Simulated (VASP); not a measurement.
```
Al
1.0
    0.00000     1.97213     2.02079
    2.06540     0.00000     2.02079
    2.06540     1.97213     0.00000
Al
1
Direct
  0.00000   0.00000   0.00000
```

The base run (VASP): PBE GGA, plane waves, VASP's PBE PAW potentials (set 64). Settings: 400 eV cut-off, 14×14×14 Γ-centred mesh, first-order Methfessel-Paxton smearing of 0.10 eV, PREC = Accurate, LREAL = .FALSE., LASPH = .TRUE., ADDGRID not set, potentials Al.

One setting is varied; ΔE counts from the base run. The base run took about 20 core-seconds. Times come from single runs on busy shared machines, so they are rough: good to a factor of about 2.

Pressures at a finite cut-off, here 400 eV, hold a Pulay part, which wasn't tested here.

```json
[
 {"setting": "PREC = Normal", "cost over the base run": "within a factor of 2", "electronic steps": "10", "ΔE (meV/atom)": "0.0", "pressure (GPa)": "0.13"},
 {"setting": "PREC = Low", "cost over the base run": "within a factor of 2", "electronic steps": "10", "ΔE (meV/atom)": "-1.4", "pressure (GPa)": "0.15"},
 {"setting": "base run", "cost over the base run": "reference", "electronic steps": "10", "ΔE (meV/atom)": "0.0", "pressure (GPa)": "0.13"},
 {"setting": "PREC = Single", "cost over the base run": "within a factor of 2", "electronic steps": "10", "ΔE (meV/atom)": "-0.1", "pressure (GPa)": "0.14"},
 {"setting": "LASPH = .FALSE.", "cost over the base run": "within a factor of 2", "electronic steps": "10", "ΔE (meV/atom)": "0.0", "pressure (GPa)": "0.13"},
 {"setting": "ADDGRID = .TRUE.", "cost over the base run": "within a factor of 2", "electronic steps": "10", "ΔE (meV/atom)": "0.0", "pressure (GPa)": "0.13"},
 {"setting": "LREAL = Auto", "cost over the base run": "within a factor of 2", "electronic steps": "10", "ΔE (meV/atom)": "-0.4", "pressure (GPa)": "0.13"}
]
```

Left out are runs that failed, have no time on record or changed the cell.

The compound is Al in the fcc structure. The cell was not relaxed at this level, it is distorted from the ideal structure.
